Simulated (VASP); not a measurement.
```xyz
4
Lattice="3.8822 0.0000 0.0000 0.0000 3.8822 0.0000 0.0000 0.0000 3.8822" Properties=species:S:1:pos:R:3 pbc="T T T"
Nb     0.0000     0.0000     0.0000
Ir     1.9411     1.9411     0.0000
Ir     0.0000     1.9411     1.9411
Ir     1.9411     0.0000     1.9411
```

Calculation: PBEsol GGA, VASP's PBE PAW potentials (set 64) (plane waves; VASP 6.6.1). Numerical set-up: 480 eV cut-off, 8×8×8 Γ-centred mesh, first-order Methfessel-Paxton smearing of 0.10 eV, potentials Nb_sv Ir.

Each relaxation starts from this cell; other phases were not tried.

**Question.** The cell is relaxed at 5 GPa. What happens?

**Answer.** The volume per atom goes from 14.63 to 14.43 Å³ (-1.4 %), and the cell becomes a = b = c = 3.8646 Å, α = β = γ = 90.00°, space group Pm-3m.

**Question.** The cell is relaxed at 20 GPa. What happens?

**Answer.** The volume per atom goes from 14.63 to 13.91 Å³ (-4.9 %), and the cell becomes a = b = c = 3.817 Å, α = β = γ = 90.00°, space group Pm-3m.

Failed runs are left out, and for metals the shear rows, which the mesh's noise covers.

The structure comes from a computed database's NbIr3 entry (Pm-3m); how it stands against other phases isn't given here.
